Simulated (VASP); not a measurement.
```
KNbO3
1.0
    4.01297     0.00000     0.00000
    0.00000     4.01297     0.00000
    0.00000     0.00000     4.11029
K Nb O
1 1 3
Direct
  0.50000   0.50000   0.49995
  0.00000   0.00000   0.01492
  0.50000   0.00000   0.97414
  0.00000   0.50000   0.97414
  0.00000   0.00000   0.47165
```

Calculation: PW91 GGA, VASP's PBE PAW potentials (set 64) (plane waves; VASP 6.6.1). Run with 520 eV cut-off, 5×5×5 Γ-centred mesh, Gaussian smearing of 0.050 eV, potentials K_sv Nb_sv O.

Problem. Predict the energy per atom (σ→0), largest force.

Solution. 
- energy per atom (σ→0) = -7.824 eV/atom
- largest force = 0.00612 Ha/bohr

The absolute energy has meaning only against runs of the same code, potentials and settings.

The structure comes from a computed database's KNbO3 entry (P4mm); how it stands against other phases isn't given here. The cell was not relaxed at this level. The run is one of a series of settings (GGA = 91 against the base run), some of them coarse on purpose.
